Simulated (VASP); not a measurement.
These are PBE GGA, VASP's PBE PAW potentials (set 64) (plane waves; VASP 6.6.1) values and carry that method's errors.

Input for VASP

POSCAR:
```
Ag(210) slab
1
    5.0795965220     0.0000000000     0.0000000000
    3.3863973433     3.7861072457     0.0000000000
    0.0000000000     0.0000000000    30.0492303724
Ag
16
Direct
  0.7478564773   0.7478564773   0.2723370406
  0.0497179689   0.0497179689   0.2986555455
  0.3526688010   0.3526688010   0.3279849868
  0.6487325188   0.6487325188   0.3611611962
  0.9493440506   0.9493440506   0.3918751433
  0.2509303066   0.2509303066   0.4222382544
  0.5510782930   0.5510782930   0.4533038229
  0.8506370810   0.8506370810   0.4844851148
  0.1493629190   0.1493629190   0.5155148852
  0.4489217070   0.4489217070   0.5466961771
  0.7490696934   0.7490696934   0.5777617456
  0.0506559494   0.0506559494   0.6081248567
  0.3512674812   0.3512674812   0.6388388038
  0.6473311990   0.6473311990   0.6720150132
  0.9502820311   0.9502820311   0.7013444545
  0.2521435227   0.2521435227   0.7276629594
```

**KPOINTS**
```
kpoints
0
Gamma
  7 7 1
```

### INCAR
```
# general
SYSTEM =Ag(210) slab
PREC   =Normal
ENCUT  =400   # plane-wave cut-off (eV)
LREAL  =.FALSE.
LASPH  =.TRUE.   # aspherical one-centre terms

# electronic loop
EDIFF  =1E-6
NELM   =100   # most electronic steps
NELMIN =4
ALGO   =Normal
LMAXMIX=4   # l cut-off of mixed one-centre charges

# smearing
ISMEAR =1   # Methfessel-Paxton
SIGMA  =0.1   # width (eV)

# functional
GGA    =PE

# output
LWAVE  =.FALSE.
LCHARG =.FALSE.
LORBIT =11   # lm-projected
LVHAR  =.TRUE.

# other
LDIPOL =.TRUE.
IDIPOL =3
DIPOL  =0.5 0.5 0.5
```

POTCAR, in this order: Ag (PBE.64 set). Program: vasp_std. Read from the step before: WAVECAR.

What VASP printed:

**OSZICAR**
```
       N       E                     dE             d eps       ncg     rms          rms(c)
DAV:   1    -0.413339306697E+02   -0.41334E+02   -0.10406E-05  3461   0.328E-02    0.746E-03
DAV:   2    -0.413339299637E+02    0.70595E-06   -0.85236E-06  3159   0.466E-02    0.488E-03
DAV:   3    -0.413339291712E+02    0.79251E-06   -0.21486E-06  2181   0.223E-02    0.107E-03
DAV:   4    -0.413339291411E+02    0.30068E-07   -0.27029E-07  2063   0.419E-03
   1 F= -.41333929E+02 E0= -.41335550E+02  d E =0.486182E-02
```

### OUTCAR
```
------------------------ aborting loop because EDIFF is reached ----------------------------------------
  FORCE on cell =-STRESS in cart. coord.  units (eV):
  Direction    XX          YY          ZZ          XY          YZ          ZX
  --------------------------------------------------------------------------------------
  Total       -2.9515714     -3.0806253     -1.0870005      0.0721440      0.0465946      0.1041886
  in kB       -8.1829217     -8.5407099     -3.0135948      0.2000116      0.1291787      0.2888520
  external PRESSURE =      -6.5790755 kB  Pullay stress =       0.0000000 kB
  volume of cell :      577.90
      direct lattice vectors                 reciprocal lattice vectors
     5.079596522  0.000000000  0.000000000     0.196866030 -0.176082334  0.000000000
     3.386397343  3.786107246  0.000000000     0.000000000  0.264123527  0.000000000
     0.000000000  0.000000000 30.049230372     0.000000000  0.000000000  0.033278723
 POSITION                                       TOTAL-FORCE (eV/Angst)
 -----------------------------------------------------------------------------------
      6.33135      2.83146      8.18352        -0.020406     -0.009126      0.005596
      0.42091      0.18824      8.97437         0.012228      0.005469     -0.000330
      2.98569      1.33524      9.85570        -0.003131     -0.001400      0.010435
      5.49217      2.45617     10.85262         0.002490      0.001114      0.012190
      8.03714      3.59432     11.77555        -0.000091     -0.000041     -0.000426
      2.12437      0.95005     12.68793         0.003288      0.001470      0.005929
      4.66543      2.08644     13.62143        -0.001841     -0.000823      0.011872
      7.20149      3.22060     14.55840        -0.002766     -0.001237     -0.000801
      1.26451      0.56550     15.49083         0.002766      0.001237      0.000801
      3.80057      1.69967     16.42780         0.001841      0.000823     -0.011872
      6.34162      2.83606     17.36130        -0.003288     -0.001470     -0.005929
      0.42885      0.19179     18.27368         0.000091      0.000041      0.000426
      2.97383      1.32994     19.19661        -0.002490     -0.001114     -0.012190
      5.48030      2.45087     20.19353         0.003131      0.001400     -0.010435
      8.04508      3.59787     21.07486        -0.012228     -0.005469      0.000330
      2.13465      0.95464     21.86571         0.020406      0.009126     -0.005596
 -----------------------------------------------------------------------------------
    total drift:                                0.000000      0.000000     -0.000000
  FREE ENERGIE OF THE ION-ELECTRON SYSTEM (eV)
  ---------------------------------------------------
  free  energy   TOTEN  =       -41.3339291411 eV

  energy  without entropy=      -41.3387909642  energy(sigma->0) =      -41.33554975

 total charge

# of ion       s       p       d       tot
------------------------------------------
    1        0.428   0.147   9.220   9.795
    2        0.412   0.209   9.182   9.803
    3        0.405   0.256   9.161   9.821
    4        0.403   0.272   9.162   9.837
    5        0.404   0.269   9.159   9.832
    6        0.405   0.270   9.156   9.831
    7        0.410   0.268   9.158   9.836
    8        0.406   0.266   9.160   9.832
    9        0.406   0.266   9.160   9.832
   10        0.410   0.268   9.158   9.836
   11        0.405   0.270   9.156   9.831
   12        0.404   0.269   9.159   9.832
   13        0.403   0.272   9.162   9.837
   14        0.405   0.256   9.161   9.821
   15        0.412   0.209   9.182   9.803
   16        0.428   0.147   9.220   9.795
--------------------------------------------------
tot          6.546   3.916 146.714 157.176
```
(Selected blocks of OUTCAR.)

The cell is a thin slab with vacuum, built from Ag (fcc): (210) face.
